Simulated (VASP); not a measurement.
Calculation: PBEsol GGA, VASP's PBE PAW potentials (set 64) (plane waves; VASP 6.6.1).

VASP input:

File POSCAR:
```
Hg4S3Se
1
    5.9507743830     0.0000000000     0.0000000000
    0.0000000000     5.9507743830     0.0000000000
    0.0000000000     0.0000000000     5.9507743830
Hg Se S
4 1 3
Direct
  0.9940845896   0.9940845896   0.9940845896
  0.5059154104   0.5059154104   0.9940845896
  0.5059154104   0.9940845896   0.5059154104
  0.9940845896   0.5059154104   0.5059154104
  0.2500000000   0.2500000000   0.2500000000
  0.7500000000   0.7500000000   0.2500000000
  0.7500000000   0.2500000000   0.7500000000
  0.2500000000   0.7500000000   0.7500000000
```

File KPOINTS:
```
k-points along high-symmetry lines
15
Line-mode
Reciprocal
  0.000000   0.000000   0.000000 ! GAMMA
  0.000000   0.500000   0.000000 ! X

  0.000000   0.500000   0.000000 ! X
  0.500000   0.500000   0.000000 ! M

  0.500000   0.500000   0.000000 ! M
  0.000000   0.000000   0.000000 ! GAMMA

  0.000000   0.000000   0.000000 ! GAMMA
  0.500000   0.500000   0.500000 ! R

  0.500000   0.500000   0.500000 ! R
  0.000000   0.500000   0.000000 ! X

  0.500000   0.500000   0.500000 ! R
  0.500000   0.500000   0.000000 ! M
```

INCAR:
```
SYSTEM  =  Hg4S3Se
PREC  =  Accurate; ENCUT  =  400; LREAL  =  F
LASPH  =  T; ICHARG  =  11
EDIFF  =  1E-7; NELM  =  100; ALGO  =  Normal
LMAXMIX  =  6
ISMEAR  =  0; SIGMA  =  0.05
GGA  =  PS
LWAVE  =  F; LCHARG  =  F; LORBIT  =  11
```

POTCAR, in this order: Hg Se S (PBE.64 set). Program: vasp_std. Read from the step before: CHGCAR.

What VASP printed:

File OSZICAR:
```
       N       E                     dE             d eps       ncg     rms          rms(c)
DAV:   1     0.464842414376E+03    0.46484E+03   -0.29955E+04  7764   0.124E+03
DAV:   2     0.835591525656E+01   -0.45649E+03   -0.44693E+03  8681   0.330E+02
DAV:   3    -0.193894256413E+02   -0.27745E+02   -0.27496E+02  9128   0.780E+01
DAV:   4    -0.197859731976E+02   -0.39655E+00   -0.39379E+00  8582   0.916E+00
DAV:   5    -0.197934972858E+02   -0.75241E-02   -0.75185E-02  8974   0.122E+00
DAV:   6    -0.197936804571E+02   -0.18317E-03   -0.18315E-03  8730   0.192E-01
DAV:   7    -0.197936867212E+02   -0.62642E-05   -0.62638E-05  9027   0.328E-02
DAV:   8    -0.197936869714E+02   -0.25016E-06   -0.25014E-06  8486   0.610E-03
DAV:   9    -0.197936869827E+02   -0.11351E-07   -0.11204E-07  6367   0.120E-03
   1 F= -.19793687E+02 E0= -.19791642E+02  d E =-.409095E-02
```

OUTCAR:
```
 val. band max:        1.7120718508   @ k =   0.0000   0.0000   0.0000

 cond. band min:       1.7609024425   @ k =   0.0000   0.0357   0.0000



 k-point     1 :       0.0000    0.0000    0.0000
  band No.  band energies     occupation
      1     -11.4867      2.00000
      2     -10.8476      2.00000
      3     -10.7694      2.00000
      4     -10.7694      2.00000
      5      -5.3057      2.00000
      6      -5.3057      2.00000
      7      -5.3057      2.00000
      8      -5.1681      2.00000
      9      -5.1681      2.00000
     10      -5.1681      2.00000
     11      -4.7438      2.00000
     12      -4.7438      2.00000
     13      -4.7438      2.00000
     14      -4.7062      2.00000
     15      -4.7062      2.00000
     16      -4.7062      2.00000
     17      -4.4691      2.00000
     18      -4.4691      2.00000
     19      -4.3270      2.00000
     20      -4.3270      2.00000
     21      -4.3270      2.00000
     22      -4.1256      2.00000
     23      -4.0487      2.00000
     24      -4.0487      2.00000
     25      -3.1697      2.00000
     26      -3.1697      2.00000
     27      -3.1697      2.00000
     28      -0.6596      2.00000
     29      -0.6596      2.00000
     30      -0.6596      2.00000
     31      -0.4702      2.00000
     32      -0.4702      2.00000
     33      -0.4702      2.00000
     34       1.0016      2.00000
     35       1.7121      1.52836
     36       1.7121      1.52836
     37       1.7121      1.52836
     38       4.7211      0.00000
     39       4.7211      0.00000
     40       4.7211      0.00000
     41       4.7251      0.00000
     42       5.0183      0.00000
     43       5.0183      0.00000

 k-point     2 :       0.0000    0.0357    0.0000
  band No.  band energies     occupation
      1     -11.4847      2.00000
      2     -10.8484      2.00000
      3     -10.7709      2.00000
      4     -10.7694      2.00000
      5      -5.3060      2.00000
      6      -5.3044      2.00000
...
```

The density is held fixed in this step, so its total energy and stress have no physical meaning. Unless said otherwise, spin-orbit coupling is left out, though it shifts the bands of the heavy elements here.

The band edges that VASP prints don't mean a gap: the 72 electrons would fill 36 bands, but bands 35 to 37 are degenerate at Γ and partly filled there, so the gap is zero at this level.

The structure was generated: Hg4S3Se was put into an ordered model structure (P-43m), which need not be its known phase. It was relaxed first.
